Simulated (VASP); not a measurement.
Given:

```
CELL_PARAMETERS angstrom
      1.79831    -3.11476     0.00000
      1.79831     3.11476     0.00000
      0.00000     0.00000     5.33681
ATOMIC_POSITIONS crystal
  Mn 0.00000 0.00000 0.50000
  Mn 0.00000 0.00000 0.00000
  As 0.33333 0.66667 0.25000
  As 0.66667 0.33333 0.75000
```
Starting moments (μB, in the order of the record's atoms Mn Mn As As): 2.5 2.5 -0.1 -0.1.

Computed with vdW-DF-cx, VASP's PBE PAW potentials (set 64) (plane waves; VASP). Numerical set-up: 520 eV cut-off, Gaussian smearing of 0.050 eV, potentials Mn_pv As.

Task: What does the run give for the cell moment, band gap (along the path) with the smallest direct gap where there is one?

Result: 
```
Quantity                                                      Value
-------------------------  ----------------------------------------
band gap (along the path)  none (metal, semimetal or under 0.01 eV)
cell moment                                                 4.92 μB
```

Total energies compare only between runs with the same potentials, cut-off and functional.

The compound is MnAs in the NiAs type structure. It was relaxed first, which changed the volume by -12 %.
